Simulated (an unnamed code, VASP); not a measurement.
# Cross-check of Te2Mo between VASP and the unnamed code, part 2 of 2

Wanted: the spread between two codes on one cell, functional and k mesh. The cell is taken from a series of runs on this material, whose earlier steps may have relaxed, scaled, displaced or heated it; both programs get it as it stands.

VASP 6.6.1 and the unnamed code.

So far: The structure; the unnamed code: zone-centre phonons, PBEsol.

### 3. VASP: zone-centre phonons, PBEsol

Level of this step: PBEsol, no spin polarisation; plane waves and PAW (Mo_sv, Te) (VASP).

The same cell, functional, mesh and smearing now go to VASP, with its own data sets.

Lines of VASP's logs that name or quote its potential files are left out.

Input file INCAR:

```
SYSTEM = Te2Mo
PREC = Accurate
ENCUT = 500
EDIFF = 1E-08
NELM = 120
ISMEAR = 1
SIGMA = 0.2
LREAL = .FALSE.
ALGO = Normal
GGA = PS
NBANDS = 19
LASPH = .TRUE.
LORBIT = 11
LWAVE = .FALSE.
LCHARG = .FALSE.
ISIF = 2
IBRION = 8
GGA_COMPAT = .FALSE.
NELMDL = -8
KPAR = 2
```

Input file POSCAR:

```
Te2Mo
1.0
    3.5324909119      0.0000000000      0.0000000000
   -1.7662454559      2.9701231731      0.0000000000
    0.0000000000      0.0000000000     30.4240000000
Mo Te
1 2
Direct
    0.0000000000      0.0000000000      0.3286878780
    0.3363955457      0.6727910914      0.3891929474
    0.6636044543      0.3272089086      0.2681828086
```

Input file KPOINTS:

```
Automatic mesh
0
Gamma
15 15 1
0 0 0
```

The projector-augmented-wave data sets are Mo_sv and Te (PBE family, release 64).

Run with:

```
> mpirun -np 2 vasp_std
```

Numbers of over 12 decimals in the logs are rounded to 6 here.

The program printed:

```text
[banner, memory and clock lines left out]
running    2 mpi-ranks, on    1 nodes
 distrk:  each k-point on    1 cores,    2 groups
 distr:  one band on    1 cores,    1 groups

 POSCAR found type information on POSCAR MoTe
 POSCAR found :  2 types and       3 ions
|                                                                             |
|               ----> ADVICE to this user running VASP <----                  |
|                                                                             |
|     You enforced a specific xc type in the INCAR file but a different       |
|     [... a line on the potential file left out ...]
|     I HOPE YOU KNOW WHAT YOU ARE DOING!                                     |
|                                                                             |

 LDA part: xc-table for (Slater+PW92), standard interpolation
 POSCAR, INCAR and KPOINTS ok, starting setup
 FFT: planning ... GRIDC
 FFT: planning ... GRID_SOFT
 FFT: planning ... GRID
 WAVECAR not read
 entering main loop
       N       E                     dE             d eps       ncg     rms          rms(c)
DAV:   1     0.128418801053E+03    0.12842E+03   -0.11984E+04  3456   0.967E+02
DAV:   2    -0.903138598973E+01   -0.13745E+03   -0.13511E+03  3413   0.191E+02
DAV:   3    -0.196066070038E+02   -0.10575E+02   -0.10451E+02  3380   0.463E+01
DAV:   4    -0.198369968925E+02   -0.23039E+00   -0.22969E+00  3646   0.703E+00
DAV:   5    -0.198395271100E+02   -0.25302E-02   -0.25296E-02  3353   0.814E-01
DAV:   6    -0.198395937088E+02   -0.66599E-04   -0.66597E-04  3666   0.105E-01
DAV:   7    -0.198395946000E+02   -0.89125E-06   -0.89114E-06  3381   0.124E-02
DAV:   8    -0.198395946270E+02   -0.26997E-07   -0.26671E-07  3709   0.162E-03    0.159E+01
DAV:   9    -0.193843368348E+02    0.45526E+00   -0.47621E+00  2510   0.123E+01    0.614E+00
DAV:  10    -0.194250463878E+02   -0.40710E-01   -0.57613E+00  2602   0.108E+01    0.470E+00
DAV:  11    -0.190871533979E+02    0.33789E+00   -0.18175E+00  2540   0.651E+00    0.145E+00
DAV:  12    -0.190915972434E+02   -0.44438E-02   -0.11334E-01  2937   0.179E+00    0.888E-01
DAV:  13    -0.190841581164E+02    0.74391E-02   -0.43552E-02  2674   0.119E+00    0.187E-01
DAV:  14    -0.190841399556E+02    0.18161E-04   -0.12809E-03  3083   0.211E-01    0.117E-01
[...]
DAV:  24    -0.190848244775E+02   -0.51973E-05   -0.14685E-07  2843   0.116E-03    0.155E-03
DAV:  25    -0.190848269857E+02   -0.25081E-05   -0.27662E-08  2539   0.449E-04    0.702E-04
DAV:  26    -0.190848284919E+02   -0.15062E-05   -0.13325E-08  2240   0.319E-04    0.350E-04
DAV:  27    -0.190848292755E+02   -0.78355E-06   -0.88160E-09  2490   0.426E-04    0.412E-04
DAV:  28    -0.190848294504E+02   -0.17497E-06    0.15998E-09  2135   0.112E-04    0.194E-04
DAV:  29    -0.190848295161E+02   -0.65697E-07    0.21778E-09  1924   0.108E-04    0.433E-05
DAV:  30    -0.190848295335E+02   -0.17353E-07    0.26078E-09  1801   0.506E-05    0.298E-05
DAV:  31    -0.190848295407E+02   -0.72423E-08    0.27045E-09  1676   0.202E-05
   1 F= -.19084830E+02 E0= -.19085792E+02  d E =0.288848E-02
 Linear response reoptimize wavefunctions to high precision
DAV:   1    -0.190848295427E+02   -0.19222E-08    0.27259E-09  1960   0.101E-05
DAV:   2    -0.190848295427E+02   -0.52751E-10    0.27336E-09  1509   0.364E-06
DAV:   3    -0.190848295427E+02    0.30923E-10    0.27419E-09  1499   0.187E-06
 Linear response DOF=           6
 Linear response progress:
  Degree of freedom:   1/  6
       N       E                     dE             d eps       ncg     rms          rms(c)
RMM:   1    -0.783641688669E+00   -0.78364E+00    0.41324E+00  2608   0.212E+01
RMM:   2    -0.581118324119E+00    0.20252E+00   -0.30889E-01  3660   0.382E+00    0.111E-01
RMM:   3    -0.581918154596E+00   -0.79983E-03   -0.57148E-03  4794   0.518E-01    0.576E-02
RMM:   4    -0.581358699058E+00    0.55946E-03   -0.43849E-04  5357   0.132E-01    0.229E-02
RMM:   5    -0.581189616257E+00    0.16908E-03   -0.74037E-05  5460   0.449E-02    0.465E-03
[...]
RMM:  11    -0.581256847766E+00   -0.45577E-06   -0.23024E-07  5586   0.499E-04    0.687E-05
RMM:  12    -0.581258145932E+00   -0.12982E-05   -0.10782E-07  5109   0.363E-04    0.111E-05
RMM:  13    -0.581258165805E+00   -0.19872E-07   -0.61553E-08  5993   0.183E-04    0.659E-06
RMM:  14    -0.581258269540E+00   -0.10374E-06   -0.13649E-08  5765   0.106E-04    0.382E-06
RMM:  15    -0.581258358170E+00   -0.88629E-07   -0.19555E-08  5686   0.665E-05    0.944E-07
RMM:  16    -0.581258367019E+00   -0.88497E-08   -0.14884E-08  5810   0.396E-05    0.180E-06
 first order change of Fermi-energy   0.74238E-03
 force on displaced ion       1 direction 1 :  -7.535   0.000   0.000
 Linear response progress:
  Degree of freedom:   2/  6
       N       E                     dE             d eps       ncg     rms          rms(c)
RMM:   1    -0.779475673524E+00   -0.77948E+00    0.41965E+00  2581   0.212E+01
RMM:   2    -0.577023982676E+00    0.20245E+00   -0.31100E-01  3656   0.389E+00    0.114E-01
RMM:   3    -0.577805645477E+00   -0.78166E-03   -0.60399E-03  4811   0.538E-01    0.580E-02
RMM:   4    -0.577194647954E+00    0.61100E-03   -0.48670E-04  5417   0.137E-01    0.241E-02
RMM:   5    -0.577013499324E+00    0.18115E-03   -0.77394E-05  5505   0.459E-02    0.543E-03
[...]
RMM:   5    -0.721144479236E+00    0.33309E-03   -0.77459E-05  5049   0.508E-02    0.154E-02
RMM:   6    -0.721143165093E+00    0.13141E-05   -0.21816E-05  5437   0.193E-02    0.429E-03
RMM:   7    -0.721170915454E+00   -0.27750E-04   -0.45885E-06  4919   0.877E-03    0.398E-03
RMM:   8    -0.721174625471E+00   -0.37100E-05    0.27939E-06  5490   0.331E-03    0.334E-03
RMM:   9    -0.721175068643E+00   -0.44317E-06    0.52631E-07  5884   0.150E-03    0.323E-03
RMM:  10    -0.721185348168E+00   -0.10280E-04   -0.19150E-07  4662   0.203E-03    0.190E-03
RMM:  11    -0.721180708936E+00    0.46392E-05   -0.50550E-07  4691   0.914E-04    0.407E-04
RMM:  12    -0.721179809259E+00    0.89968E-06    0.19545E-07  5347   0.431E-04    0.202E-04
RMM:  13    -0.721178656992E+00    0.11523E-05   -0.16498E-07  5203   0.342E-04    0.851E-05
RMM:  14    -0.721178861442E+00   -0.20445E-06   -0.30816E-07  5211   0.188E-04    0.841E-05
RMM:  15    -0.721179432932E+00   -0.57149E-06   -0.55078E-08  4880   0.230E-04    0.506E-05
RMM:  16    -0.721179543977E+00   -0.11105E-06   -0.33475E-08  5143   0.924E-05    0.152E-05
RMM:  17    -0.721179635801E+00   -0.91824E-07    0.14264E-08  5277   0.476E-05    0.269E-05
RMM:  18    -0.721179539311E+00    0.96490E-07   -0.10033E-08  4718   0.300E-05    0.430E-06
RMM:  19    -0.721179556361E+00   -0.17051E-07   -0.11685E-08  4826   0.142E-05    0.130E-06
RMM:  20    -0.721179586470E+00   -0.30109E-07    0.42021E-09  5252   0.946E-06    0.282E-06
RMM:  21    -0.721179585350E+00    0.11202E-08   -0.20261E-09  4379   0.620E-06    0.602E-07
 first order change of Fermi-energy   0.84208E-03
 force on displaced ion       1 direction 3 :  -0.000  -0.344 -16.307
 Linear response progress:
  Degree of freedom:   4/  6
       N       E                     dE             d eps       ncg     rms          rms(c)
RMM:   1    -0.403831276433E-01   -0.40383E-01   -0.11219E-02 10638   0.929E-01
RMM:   2    -0.369304004475E-01    0.34527E-02   -0.40898E-03  7312   0.304E-01    0.700E-02
RMM:   3    -0.369913085538E-01   -0.60908E-04   -0.28509E-04  7371   0.765E-02    0.403E-02
RMM:   4    -0.369989929154E-01   -0.76844E-05   -0.22535E-05  7621   0.241E-02    0.249E-02
RMM:   5    -0.370110273165E-01   -0.12034E-04   -0.77234E-06  7135   0.162E-02    0.275E-03
RMM:   6    -0.370050346714E-01    0.59926E-05   -0.52331E-07  7745   0.429E-03    0.958E-04
RMM:   7    -0.370023555119E-01    0.26792E-05    0.32516E-08  7255   0.132E-03    0.677E-04
RMM:   8    -0.370015019377E-01    0.85357E-06   -0.11760E-08  7286   0.610E-04    0.488E-04
RMM:   9    -0.370012286294E-01    0.27331E-06   -0.11795E-08  7684   0.252E-04    0.787E-05
RMM:  10    -0.370011831271E-01    0.45502E-07   -0.32744E-09  8291   0.725E-05    0.356E-05
RMM:  11    -0.370011697313E-01    0.13396E-07   -0.65964E-09  7823   0.184E-05    0.718E-06
RMM:  12    -0.370011582887E-01    0.11443E-07   -0.20302E-09  7754   0.835E-06    0.326E-06
RMM:  13    -0.370011554247E-01    0.28640E-08   -0.23297E-09  7199   0.307E-06    0.138E-06
 first order change of Fermi-energy  -0.37461E-03
 force on displaced ion       2 direction 1 :  -4.815   0.003   0.002
 Linear response progress:
  Degree of freedom:   5/  6
       N       E                     dE             d eps       ncg     rms          rms(c)
RMM:   1    -0.396526767665E-01   -0.39653E-01   -0.14075E-02  6029   0.918E-01
RMM:   2    -0.361227461972E-01    0.35299E-02   -0.40746E-03  4145   0.301E-01    0.696E-02
RMM:   3    -0.361805859303E-01   -0.57840E-04   -0.28219E-04  4129   0.745E-02    0.397E-02
RMM:   4    -0.361864787740E-01   -0.58928E-05   -0.22058E-05  4258   0.241E-02    0.248E-02
RMM:   5    -0.361961985094E-01   -0.97197E-05   -0.85869E-06  3875   0.194E-02    0.109E-02
RMM:   6    -0.361941260901E-01    0.20724E-05   -0.41803E-06  3858   0.114E-02    0.189E-03
RMM:   7    -0.361887040694E-01    0.54220E-05   -0.49701E-07  4436   0.334E-03    0.737E-04
RMM:   8    -0.361868371732E-01    0.18669E-05   -0.68354E-08  4396   0.690E-04    0.520E-04
RMM:   9    -0.361865774484E-01    0.25972E-06    0.26101E-08  4310   0.240E-04    0.168E-04
RMM:  10    -0.361864170850E-01    0.16036E-06   -0.17331E-09  4521   0.916E-05    0.259E-05
RMM:  11    -0.361863995493E-01    0.17536E-07    0.59787E-11  4382   0.226E-05    0.117E-05
RMM:  12    -0.361864047125E-01   -0.51632E-08   -0.13319E-09  4211   0.119E-05    0.466E-06
 first order change of Fermi-energy  -0.41108E-01
 force on displaced ion       2 direction 2 :  -0.000  -5.073  -0.177
 Linear response progress:
  Degree of freedom:   6/  6
       N       E                     dE             d eps       ncg     rms          rms(c)
RMM:   1    -0.922219723741E-01   -0.92222E-01    0.19856E-02  5986   0.111E+00
RMM:   2    -0.874760289363E-01    0.47459E-02   -0.63299E-03  4194   0.365E-01    0.188E-01
RMM:   3    -0.874292121611E-01    0.46817E-04   -0.10347E-03  3811   0.174E-01    0.174E-01
RMM:   4    -0.873642762516E-01    0.64936E-04   -0.21098E-04  3806   0.835E-02    0.110E-01
RMM:   5    -0.874118206026E-01   -0.47544E-04   -0.11186E-04  3813   0.603E-02    0.931E-02
RMM:   6    -0.873925356952E-01    0.19285E-04   -0.89921E-05  3810   0.571E-02    0.881E-03
RMM:   7    -0.873939748079E-01   -0.14391E-05   -0.84073E-06  4356   0.151E-02    0.836E-03
RMM:   8    -0.873929161324E-01    0.10587E-05   -0.49636E-07  4147   0.356E-03    0.479E-03
RMM:   9    -0.873936226670E-01   -0.70653E-06   -0.84594E-08  4424   0.125E-03    0.264E-03
RMM:  10    -0.873952881316E-01   -0.16655E-05   -0.75827E-08  3963   0.139E-03    0.523E-04
RMM:  11    -0.873956420107E-01   -0.35388E-06   -0.59518E-09  4048   0.351E-04    0.339E-04
RMM:  12    -0.873973688658E-01   -0.17269E-05   -0.26966E-08  4114   0.416E-04    0.331E-04
RMM:  13    -0.873986248506E-01   -0.12560E-05   -0.34093E-08  4471   0.234E-04    0.239E-04
RMM:  14    -0.873991898619E-01   -0.56501E-06   -0.43448E-08  4344   0.182E-04    0.278E-04
RMM:  15    -0.873992505468E-01   -0.60685E-07   -0.54166E-08  4579   0.819E-05    0.275E-05
RMM:  16    -0.873993283759E-01   -0.77829E-07   -0.32094E-08  4583   0.889E-05    0.883E-05
RMM:  17    -0.873993496898E-01   -0.21314E-07   -0.45352E-08  4442   0.387E-05    0.265E-05
RMM:  18    -0.873993612976E-01   -0.11608E-07   -0.70449E-09  4522   0.291E-05    0.116E-05
RMM:  19    -0.873993542422E-01    0.70554E-08   -0.15253E-08  4550   0.237E-05    0.139E-05
 first order change of Fermi-energy  -0.19261E+00
 force on displaced ion       2 direction 3 :  -0.000  -0.180 -10.168
 Linear response finished
```

Parts of OUTCAR (step 3):

```text
ion  position               nearest neighbor table
   1  0.000  0.000  0.329-   3 2.72   2 2.72   3 2.73   2 2.73   3 2.73   2 2.73
   2  0.336  0.673  0.389-   1 2.72   1 2.73   1 2.73
   3  0.664  0.327  0.268-   1 2.72   1 2.73   1 2.73

  LATTYP: Found a base centered orthorhombic cell.
 ALAT       =     3.5324909119
 B/A-ratio  =     1.6816027258
 C/A-ratio  =     8.6126194685

 Subroutine GETGRP returns: Found  4 space group operations
 (whereof  2 operations were pure point group operations)

The static configuration has the point symmetry C_1h.
 The point group associated with its full space group is C_2h.

 Found     64 irreducible k-points:

   k-points           NKPTS =     64   k-points in BZ     NKDIM =     64   number of bands    NBANDS=     19

   dimension x,y,z NGX =    28 NGY =   28 NGZ =  224
   dimension x,y,z NGXF=    56 NGYF=   56 NGZF=  448

   ENCUT  =  500.0 eV  36.75 Ry    6.06 a.u.   6.44  6.30 55.47*2*pi/ulx,y,z

   NELECT =      26.0000    total number of electrons

 k-points in reciprocal lattice and weights: Automatic mesh
   0.00000000  0.00000000  0.00000000       0.004
   0.06666667 -0.00000000  0.00000000       0.018
   0.13333333  0.00000000  0.00000000       0.018
   0.20000000 -0.00000000  0.00000000       0.018
   0.26666667  0.00000000  0.00000000       0.018
   0.33333333 -0.00000000  0.00000000       0.018
   0.40000000  0.00000000  0.00000000       0.018
   0.46666667  0.00000000  0.00000000       0.018
   0.00000000  0.06666667  0.00000000       0.009
[...]
0.00000000  0.46666667  0.00000000       0.009
   0.06666667  0.46666667  0.00000000       0.009

 average (electrostatic) potential at core
       1 -83.0909       2 -95.8517       3 -95.8518

  Total       -1.6359771      0.0637941      0.0907173      0.0000000      0.0009338      0.0000000
  in kB       -8.2113767      0.3201985      0.4553330      0.0000000      0.0046870      0.0000000
  external PRESSURE =      -2.4786151 kB  Pullay stress =       0.0000000 kB

  energy-cutoff  :      500.00
  volume of cell :      319.21
      direct lattice vectors                 reciprocal lattice vectors
     3.532490912  0.000000000  0.000000000     0.283086362  0.168343187  0.000000000
    -1.766245456  2.970123173  0.000000000     0.000000000  0.336686374  0.000000000
     0.000000000  0.000000000 30.424000000     0.000000000  0.000000000  0.032868788

 POSITION                                       TOTAL-FORCE (eV/Angst)
 -----------------------------------------------------------------------------------
      0.00000      0.00000     10.00000         0.000000      0.000000      0.000000
      0.00000      1.99827     11.84081         0.000000      0.000236      0.026915
      1.76625      0.97185      8.15919        -0.000000     -0.000236     -0.026915
 -----------------------------------------------------------------------------------
    total drift:                                0.000000     -0.000001      0.000038

 Eigenvectors and eigenvalues of the dynamical matrix
 ----------------------------------------------------

   1 f  =    7.563572 THz    47.523325 2PiTHz  252.293609 cm-1    31.280407 meV
             X         Y         Z           dx          dy          dz
      0.000000  0.000000 10.000000    -0.000000   -0.036223   -0.851754
      0.000000  1.998272 11.840806     0.000000    0.015507    0.369271
      1.766245  0.971851  8.159194     0.000000    0.015507    0.369271

   2 f  =    5.379292 THz    33.799086 2PiTHz  179.433855 cm-1    22.246953 meV
             X         Y         Z           dx          dy          dz
      0.000000  0.000000 10.000000    -0.000000   -0.851852    0.036035
      0.000000  1.998272 11.840806     0.000000    0.369158   -0.015724
      1.766245  0.971851  8.159194     0.000000    0.369158   -0.015724

   3 f  =    5.139945 THz    32.295227 2PiTHz  171.450110 cm-1    21.257095 meV
             X         Y         Z           dx          dy          dz
      0.000000  0.000000 10.000000    -0.852405    0.000000   -0.000000
      0.000000  1.998272 11.840806     0.369734   -0.000000    0.000000
      1.766245  0.971851  8.159194     0.369734   -0.000000    0.000000

   4 f  =    4.831904 THz    30.359747 2PiTHz  161.174962 cm-1    19.983139 meV
             X         Y         Z           dx          dy          dz
      0.000000  0.000000 10.000000     0.000000    0.000000    0.000000
      0.000000  1.998272 11.840806     0.000000    0.021683    0.706774
      1.766245  0.971851  8.159194    -0.000000   -0.021683   -0.706774

   5 f  =    3.392131 THz    21.313390 2PiTHz  113.149323 cm-1    14.028722 meV
             X         Y         Z           dx          dy          dz
      0.000000  0.000000 10.000000     0.000000    0.000000    0.000000
      0.000000  1.998272 11.840806     0.000000    0.706774   -0.021683
      1.766245  0.971851  8.159194    -0.000000   -0.706774    0.021683

   6 f  =    3.349672 THz    21.046608 2PiTHz  111.733019 cm-1    13.853123 meV
             X         Y         Z           dx          dy          dz
      0.000000  0.000000 10.000000     0.000000    0.000000    0.000000
      0.000000  1.998272 11.840806    -0.707107    0.000000   -0.000000
      1.766245  0.971851  8.159194     0.707107   -0.000000    0.000000

   7 f/i=    0.000494 THz     0.003107 2PiTHz    0.016493 cm-1     0.002045 meV
             X         Y         Z           dx          dy          dz
      0.000000  0.000000 10.000000     0.000000   -0.111626    0.510698
      0.000000  1.998272 11.840806     0.000000   -0.128632    0.588912
      1.766245  0.971851  8.159194     0.000000   -0.128632    0.588912

   8 f/i=    0.001048 THz     0.006582 2PiTHz    0.034943 cm-1     0.004332 meV
             X         Y         Z           dx          dy          dz
      0.000000  0.000000 10.000000     0.522882    0.000000   -0.000000
      0.000000  1.998272 11.840806     0.602741    0.000000   -0.000000
      1.766245  0.971851  8.159194     0.602741    0.000000   -0.000000

   9 f/i=    0.002150 THz     0.013507 2PiTHz    0.071705 cm-1     0.008890 meV
             X         Y         Z           dx          dy          dz
      0.000000  0.000000 10.000000     0.000000   -0.510466   -0.111369
      0.000000  1.998272 11.840806     0.000000   -0.589013   -0.128743
      1.766245  0.971851  8.159194     0.000000   -0.589013   -0.128743

 ELASTIC MODULI CONTR FROM IONIC RELAXATION (kBar)
 Direction    XX          YY          ZZ          XY          YZ          ZX
 --------------------------------------------------------------------------------
 XX        -106.0297    -59.2144   -186.7731     -0.0000     63.1540      0.0000
 YY         -59.2144   -101.5135   -180.5318     -0.0000    -70.8889     -0.0000
 ZZ        -186.7731   -180.5318   -413.8936     -0.0000     -6.9798     -0.0000
 XY          -0.0000     -0.0000     -0.0000    -21.2659     -0.0000     58.5882
 YZ          63.1540    -70.8889     -6.9798     -0.0000   -202.2710     -0.0000
 ZX           0.0000     -0.0000     -0.0000     58.5882     -0.0000   -161.4123
 --------------------------------------------------------------------------------
```

This run has no spin polarisation, so a moment on Mo, if there is one, isn't seen.

### 4. Side by side

Known differences besides the potentials themselves: the unnamed code cuts the interaction across the vacuum, VASP repeats the sheet without a dipole correction; the data sets hold 46 valence electrons in the unnamed code (on its PAW soft_1 files) and 26 in VASP; the cutoff is 420 eV in the unnamed code and 500 eV in VASP; the unnamed code makes its cores anew for this functional, VASP keeps those of its PBE data sets. Total energies have different zeros and are not compared.

Both answers:

| quantity | unnamed code | VASP | difference |
| --- | --- | --- | --- |
| optical mode 1 (cm⁻¹) | 111.7 | 111.7 | -0.07 % |
| optical mode 2 (cm⁻¹) | 113.1 | 113.1 | -0.02 % |
| optical mode 3 (cm⁻¹) | 160.7 | 161.2 | -0.29 % |
| optical mode 4 (cm⁻¹) | 171.5 | 171.5 | +0.01 % |
| optical mode 5 (cm⁻¹) | 179.4 | 179.4 | -0.03 % |
| optical mode 6 (cm⁻¹) | 250.8 | 252.3 | -0.61 % |

Modes are paired by rising frequency, not by their patterns, so a pair may set unlike modes beside each other; they are those without the splitting of longitudinal modes. Where the cell holds vacuum, a pressure given here is an average over it and none of the material.

### 5. Results

```json
{
 "r.m.s. difference of the optical zone-centre modes, each program's sorted by frequency (zone-centre phonons, PBEsol)": "0.66 cm⁻¹",
 "difference in optical mode 6 (zone-centre phonons, PBEsol)": "-0.6 %"
}
```

The r.m.s. difference of the optical zone-centre modes, each program's sorted by frequency is 0.66 cm⁻¹ (zone-centre phonons, PBEsol). The data sets hold unlike numbers of valence electrons (46 in the unnamed code and 26 in VASP), so part of the differences may come from the potentials. Among the rows given in per cent, the largest difference of the zone-centre phonons, PBEsol pair is in optical mode 6, -0.6 %. Such differences can come from data sets, numerical settings and the points named under the comparisons, not from the functional's error against experiment.

[Lines on the potential files, build, host, timing and source positions are cut from VASP's logs without a mark.]

[Logs are printed without paths, hosts, clocks, repeated set-up lines and the standing remarks that a program may print on its own settings, such as how far it seeks lower states.]

[Hosts, paths, dates, database ids (printed as entryN), source tags and the programs' standing remarks are cut or masked in the printed files.]

[VASP runs that did not converge can be left out without a line of their own.]
